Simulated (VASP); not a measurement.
**A vacancy on the Cu site in Cu**

Aim: the formation energy and local structure of a vacancy on the Cu site in Cu.

Calculated with VASP 6.6.1; PBEsol; plane waves and PAW (Cu).

Most raw output is cut from this account.

### 1. The host crystal

It takes space group Fm-3m (No. 225, cubic). Conventional cell: a = 3.610 Å, b = 3.610 Å, c = 3.610 Å, α = 90.00°, β = 90.00°, γ = 90.00°. Cu has 12 Cu at 2.55 Å nearest.

Structure file:

```
Cu
1.0
     0.00000    1.80500    1.80500
     1.80500    0.00000    1.80500
     1.80500    1.80500    0.00000
Cu
1
Direct
  0.00000 0.00000 0.00000
```

### 2. Relaxing the host crystal

The later steps need the crystal at this functional's own lattice; a raised cutoff keeps the stress reliable while the cell changes.

File INCAR:

```
SYSTEM = Cu
PREC = Accurate
ENCUT = 390
EDIFF = 1E-06
NELM = 120
ISMEAR = 1
SIGMA = 0.15
LREAL = .FALSE.
ALGO = Normal
GGA = PS
NBANDS = 11
LASPH = .TRUE.
LORBIT = 11
LWAVE = .FALSE.
LCHARG = .FALSE.
KPAR = 8
IBRION = 2
NSW = 40
ISIF = 3
EDIFFG = -0.02
POTIM = 0.4
```

File POSCAR:

```
Cu
1.0
    0.0000000000      1.8050000000      1.8050000000
    1.8050000000      0.0000000000      1.8050000000
    1.8050000000      1.8050000000      0.0000000000
Cu
1
Direct
    0.0000000000      0.0000000000      0.0000000000
```

File KPOINTS:

```
Automatic mesh
0
Gamma
16 16 16
0 0 0
```

PAW data sets: Cu (PBE family, release 64).

Launch:

```bash
$ mpirun -np 8 vasp_std
```

Elapsed: 5.4 s, on 8 MPI ranks of Intel Xeon 6975P-C (Granite Rapids), shared host; peak memory 0.91 GiB; 24 s of CPU time.

This run has no spin polarisation. Its electron count is odd, so without a moment it is a metal by construction. The PAW data sets were made with PBE, which is usual practice but a small mismatch for other functionals. The run keeps the 48 symmetry operations of its start, so it cannot find a distortion of lower symmetry.

Relaxation path:

| step | energy less that of the first step (eV) | largest force (eV/Å) | pressure (GPa) | volume (Å³) |
| --- | --- | --- | --- | --- |
| 1 | 0.0000 | 0.0000 | -5.79 | 11.76 |
| 2 | -0.0078 | 0.0000 | 1.88 | 11.19 |
| 3 | -0.0085 | 0.0000 | 0.00 | 11.31 |

| conventional cell, symmetrised | before | after | change |
| --- | --- | --- | --- |
| a (Å) | 3.610 | 3.564 | -1.3 % |
| b (Å) | 3.610 | 3.564 | -1.3 % |
| c (Å) | 3.610 | 3.564 | -1.3 % |
| volume (Å³/atom) | 11.76 | 11.31 | -3.8 % |

The relaxed structure:

```xyz
1
Lattice="0.0000 1.7818 1.7818 1.7818 0.0000 1.7818 1.7818 1.7818 0.0000" Properties=species:S:1:pos:R:3 pbc="T T T"
Cu    0.0000    0.0000    0.0000
```

Numbers from this step:

| Property | Result |
| --- | --- |
| electronic cycles | 26 |
| electrons | 11 |
| free energy (TOTEN) | -4.312 eV |
| Fermi energy | 7.901 eV |
| labelled metallic, from the levels on this mesh | yes |

The run ended after 3 ionic steps, 0.008 eV below its first step, once forces and stress met EDIFFG = -0.02.

### 3. The supercell without the defect

System of this step: Cu. It takes space group Fm-3m (No. 225, cubic). The conventional cell has a = 3.564 Å, b = 3.564 Å, c = 3.564 Å, α = 90.00°, β = 90.00°, γ = 90.00°. Cu has 12 Cu at 2.52 Å nearest.

The same cell, mesh and cutoff without the defect give the energy to subtract and, in a gapped host, the band edges to count from, so that most errors cancel.

File INCAR:

```
SYSTEM = Cu
PREC = Normal
ENCUT = 300
EDIFF = 1E-05
NELM = 120
ISMEAR = 1
SIGMA = 0.2
LREAL = Auto
ALGO = Fast
GGA = PS
NBANDS = 208
LASPH = .TRUE.
LORBIT = 11
LWAVE = .FALSE.
LCHARG = .FALSE.
KPAR = 4
NCORE = 2
```

File POSCAR:

```
Cu
1.0
    7.1271071748      0.0000000000      0.0000000000
    0.0000000000      7.1271071748      0.0000000000
    0.0000000000      0.0000000000      7.1271071748
Cu
32
Direct
    0.5000000000      0.0000000000      0.0000000000
    0.7500000000      0.2500000000      0.0000000000
    0.7500000000      0.0000000000      0.2500000000
    0.0000000000      0.0000000000      0.0000000000
    0.2500000000      0.2500000000      0.0000000000
    0.5000000000      0.5000000000      0.0000000000
    0.7500000000      0.7500000000      0.0000000000
    0.2500000000      0.0000000000      0.2500000000
    0.5000000000      0.2500000000      0.2500000000
    0.7500000000      0.5000000000      0.2500000000
    0.5000000000      0.0000000000      0.5000000000
    0.7500000000      0.2500000000      0.5000000000
    0.7500000000      0.0000000000      0.7500000000
    0.0000000000      0.5000000000      0.0000000000
    0.2500000000      0.7500000000      0.0000000000
    0.0000000000      0.2500000000      0.2500000000
    0.2500000000      0.5000000000      0.2500000000
    0.5000000000      0.7500000000      0.2500000000
    0.0000000000      0.0000000000      0.5000000000
    0.2500000000      0.2500000000      0.5000000000
    0.5000000000      0.5000000000      0.5000000000
    0.7500000000      0.7500000000      0.5000000000
    0.2500000000      0.0000000000      0.7500000000
    0.5000000000      0.2500000000      0.7500000000
    0.7500000000      0.5000000000      0.7500000000
    0.0000000000      0.7500000000      0.2500000000
    0.0000000000      0.5000000000      0.5000000000
    0.2500000000      0.7500000000      0.5000000000
    0.0000000000      0.2500000000      0.7500000000
    0.2500000000      0.5000000000      0.7500000000
    0.5000000000      0.7500000000      0.7500000000
    0.0000000000      0.7500000000      0.7500000000
```

File KPOINTS:

```
Automatic mesh
0
Monkhorst-Pack
5 5 5
0 0 0
```

Launch:

```bash
$ mpirun -np 8 vasp_std
```

Elapsed: 39 s, on 8 MPI ranks; peak memory 1.8 GiB.

Numbers from this step:

```yaml
electronic_cycles: 14
electrons: 352
free_energy_toten: -137.8675 eV
energy_at_zero_smearing: -137.8652 eV
fermi_energy: 7.861 eV
```

At this cutoff and mesh the cell shows a pressure of -2.5 GPa, where the relaxation had removed it. It comes from the smaller basis, the coarser mesh or a moment that this cell holds.

The host is treated as a metal, as its relaxation found a gap under 0.3 eV or none, and only the neutral defect is run.

### 4. The defect cell

System of this step: Cu. The cell holds 31 atoms: 31 Cu. Cell: a = 7.127 Å, b = 7.127 Å, c = 7.127 Å, α = 90.0°, β = 90.0°, γ = 90.0°. It derives from Cu. Nearest the centre at fractional (0.500, 0.000, 0.000): Cu1 at 2.52 Å, Cu2 at 2.52 Å, Cu4 at 2.52 Å, Cu6 at 2.52 Å, Cu8 at 2.52 Å, Cu7 at 2.52 Å, Cu14 at 2.52 Å, Cu12 at 2.52 Å.

The host is treated as a metal, since its gap is under 0.3 eV or closed. The run keeps 48 symmetry operations, which cuts the number of k-points but bars distortions that break them. The atoms relax at the host's fixed cell.

File INCAR:

```
SYSTEM = Cu
PREC = Normal
ENCUT = 300
EDIFF = 1E-05
NELM = 120
ISMEAR = 1
SIGMA = 0.2
LREAL = Auto
ALGO = Fast
GGA = PS
NBANDS = 200
LASPH = .TRUE.
LORBIT = 11
LWAVE = .FALSE.
LCHARG = .TRUE.
KPAR = 4
NCORE = 2
IBRION = 2
NSW = 50
ISIF = 2
EDIFFG = -0.03
POTIM = 0.4
MAXMIX = 40
ISYM = 2
```

POSCAR, as its differences from that of step 3:

```diff
@@ -6,5 +6,4 @@
 Cu
-32
+31
 Direct
-    0.5000000000      0.0000000000      0.0000000000
     0.7500000000      0.2500000000      0.0000000000
```

KPOINTS is that of step 3.

Launch:

```bash
$ mpirun -np 8 vasp_std
```

The job ended after 2.4 min (8 MPI ranks; peak memory 2.1 GiB; 15 min of CPU time).

Step by step:

| step | energy less that of the first step (eV) | largest force (eV/Å) |
| --- | --- | --- |
| 1 | 0.0000 | 0.2081 |
| 2 | -0.0180 | 0.1582 |
| 3 | -0.0398 | 0.0397 |
| 4 | -0.0400 | 0.0402 |
| 5 | -0.0400 | 0.0386 |
| 6 | -0.0408 | 0.0156 |

The atoms that moved most (Å):

| atom | dx | dy | dz | length |
| --- | --- | --- | --- | --- |
| Cu6 | -0.022 | 0.022 | 0.000 | 0.031 |
| Cu12 | -0.022 | 0.000 | 0.022 | 0.031 |
| Cu30 | 0.000 | 0.022 | 0.022 | 0.031 |
| Cu2 | -0.022 | 0.000 | -0.022 | 0.031 |
| Cu14 | 0.022 | 0.022 | 0.000 | 0.031 |
| Cu23 | 0.000 | -0.022 | 0.022 | 0.031 |
| Cu17 | 0.000 | 0.022 | -0.022 | 0.031 |
| Cu1 | -0.022 | -0.022 | 0.000 | 0.031 |

The relaxed structure:

```
Cu
1.0
     7.12711    0.00000    0.00000
     0.00000    7.12711    0.00000
     0.00000    0.00000    7.12711
Cu
31
Direct
  0.74691 0.24691 0.00000
  0.74691 0.00000 0.24691
  0.00000 0.00000 0.00000
  0.25309 0.24691 0.00000
  0.50000 0.50000 0.00000
  0.74691 0.75309 0.00000
  0.25309 0.00000 0.24691
  0.50000 0.24691 0.24691
  0.74924 0.50000 0.24924
  0.50000 0.00000 0.50000
  0.74924 0.24924 0.50000
  0.74691 0.00000 0.75309
  0.00000 0.50000 0.00000
  0.25309 0.75309 0.00000
  0.00000 0.24924 0.24924
  0.25076 0.50000 0.24924
  0.50000 0.75309 0.24691
  0.00000 0.00000 0.50000
  0.25076 0.24924 0.50000
  0.50000 0.50000 0.50000
  0.74924 0.75076 0.50000
  0.25309 0.00000 0.75309
  0.50000 0.24691 0.75309
  0.74924 0.50000 0.75076
  0.00000 0.75076 0.24924
  0.00000 0.50000 0.50000
  0.25076 0.75076 0.50000
  0.00000 0.24924 0.75076
  0.25076 0.50000 0.75076
  0.50000 0.75309 0.75309
  0.00000 0.75076 0.75076
```

Numbers from this step:

```yaml
electronic_cycles: 57
electrons: 341
free_energy_toten: -132.2862 eV
energy_at_zero_smearing: -132.2832 eV
fermi_energy: 7.497 eV
```

Valence density in the ac plane at fractional y = 0.000, through the centre, with atoms of Cu within 0.45 Å of it. It is the smooth field of the valence electrons, not physical close to the nuclei.

Ten even steps from '0' (0 e/Å³) to '9' (16 e/Å³), each cell a mean:
```
73000000000000000015
10000000000000000001
00000000000000000000
00003420000000341000
00016940000001794000
00014630000001562000
00001100000000110000
00000000000000000000
41000000034100000003
94000000179400000017
73000000157300000015
10000000011000000001
00000000000000000000
00002410000000331000
00016940000001793000
00015730000001573000
00001100000000110000
00000000000000000000
41000000000000000003
94000000000000000017
```
Columns run along a (7.1 Å), rows up along c (7.1 Å). Atoms in or near the plane, at fractional coordinates: Cu at (0.75, 0.25), Cu at (0.00, 0.00), Cu at (0.25, 0.25), Cu at (0.50, 0.50), Cu at (0.75, 0.75), Cu at (0.00, 0.50), Cu at (0.25, 0.75).

The run ended after 6 ionic steps, 0.041 eV below its first step, once the forces on the free atoms met EDIFFG = -0.03.

The 12 first neighbours (Cu) lie 2.52 Å from the site in the perfect crystal and 2.49 Å on average after the relaxation (-1.2 %).

### 5. Formation energies

This step: point defect, PBEsol; plane waves and PAW (VASP 6.6.1).

Derived from the runs above.

Numbers from this step:

| Quantity | Value |
| --- | --- |
| formation energy of the neutral defect | 1.274 eV |

Formation energy:

| formation energy (eV) | largest move (Å) |
| --- | --- |
| 1.274 | 0.03118 |

The formation energy is the energy of the relaxed defect cell less that of the perfect cell, with each removed atom booked to its reference and each added atom taken from it.

References, in eV an atom: Cu -4.308 (the host). They were run at the supercell's cutoff and functional, without U, and count both elements from their own phases.

### 6. What came out

```yaml
formation_energy_at_charge_0: 1.274 eV
```

**Reading.** A vacancy on the Cu site costs 1.27 eV, with every exchanged atom at the energy of its element. The 12 first neighbours (Cu) lie 2.52 Å from the site in the perfect crystal and 2.49 Å on average after the relaxation (-1.2 %). With metallic smearing the value can move by tenths of an eV with the k mesh. The supercell of 32 atoms is small, so interactions between images remain.

[Lines on the potential files, build, host, timing and source positions are cut from VASP's logs without a mark.]

[Logs are printed without paths, hosts, clocks, repeated set-up lines and the standing remarks that a program may print on its own settings, such as how far it seeks lower states.]

[Hosts, paths, dates, database ids (printed as entryN), source tags and the programs' standing remarks are cut or masked in the printed files.]

[In band tables of VASP the shares of atoms and orbitals are scaled to a sum of 1 inside the atoms' spheres.]

[Runs that stopped without an error message from VASP are left out.]
